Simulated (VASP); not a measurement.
```
CELL_PARAMETERS angstrom
      3.65240     0.00000     0.00000
     -1.82620     3.16308     0.00000
      0.00000     0.00000     5.89503
ATOMIC_POSITIONS crystal
  Y  0.33333 0.66667 0.25000
  Y  0.66667 0.33333 0.75000
```

These are PBE GGA, VASP's PBE PAW potentials (set 64) (plane waves; VASP 6.6.1) values and carry that method's errors. Settings: 300 eV cut-off, 11×11×6 Γ-centred mesh, Fermi-Dirac smearing of 0.10 eV, potentials Y_sv.

At this cut-off the stress carries a Pulay error, which pulls relaxed volumes low. Energy and stress use the plane-wave basis of the starting cell. The run has a spin-polarised start.

### Question
The ions, cell shape and volume are relaxed. Give the cell that the relaxation ends in.

### Answer

```
CELL_PARAMETERS angstrom
      3.64594     0.00000     0.00000
     -1.82297     3.15748     0.00000
      0.00000     0.00000     5.68884
ATOMIC_POSITIONS crystal
  Y  0.33333 0.66667 0.25000
  Y  0.66667 0.33333 0.75000
```
Space group P6_3/mmc (194), at a tolerance of 0.03 Å. The cell ends with 0.00 μB, on the sites 0.00 0.00 μB.

### Question
How do energy and volume change from the first to the last step?

### Answer
The energy (σ→0) changes by -13.1 meV/atom and the volume by -3.8 %, in 6 ionic steps.

The structure comes from a computed database's Y entry; how it stands against other phases isn't given here. This run relaxes it. Symmetry was kept, so distortions that lower it aren't found. The run is one of a series of settings (EDIFFG = -0.01, IBRION = 2, ISIF = 3, NSW = 50 against the base run), some of them coarse on purpose.
